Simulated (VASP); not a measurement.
Data:

```xyz
5
Lattice="3.9680 0.0000 0.0000 0.0000 3.9680 0.0000 0.0000 0.0000 3.9680" Properties=species:S:1:pos:R:3 pbc="T T T"
K      0.0000     0.0000     0.0000
Mg     1.9840     1.9840     1.9840
H      1.9840     0.0000     1.9840
H      0.0000     1.9840     1.9840
H      1.9840     1.9840     0.0000
```

The numbers are results of PBEsol GGA, VASP's PBE PAW potentials (set 64) (plane waves; VASP), not measurements. Run with 400 eV cut-off, 6×6×6 Γ-centred mesh, Gaussian smearing of 0.010 eV, potentials K_sv Mg H.

Question: Give the electronic dielectric tensor ε∞ (DFPT, local fields included).

Answer: 
```
3.68  0.00  0.00
0.00  3.68  0.00
0.00  0.00  3.68
```

Question: Give the Born effective charges.

Answer: 
```json
[
 {"atom": "K1", "Z*xx": "0.96", "Z*yy": "0.96", "Z*zz": "0.96", "mean": "0.96"},
 {"atom": "Mg2", "Z*xx": "1.85", "Z*yy": "1.85", "Z*zz": "1.85", "mean": "1.85"},
 {"atom": "H3", "Z*xx": "-0.81", "Z*yy": "-1.20", "Z*zz": "-0.81", "mean": "-0.94"},
 {"atom": "H4", "Z*xx": "-1.20", "Z*yy": "-0.81", "Z*zz": "-0.81", "mean": "-0.94"},
 {"atom": "H5", "Z*xx": "-0.81", "Z*yy": "-0.81", "Z*zz": "-1.20", "mean": "-0.94"}
]
```

The structure comes from a computed database's KMgH3 entry (Pm-3m); how it stands against other phases isn't given here. It was relaxed first.
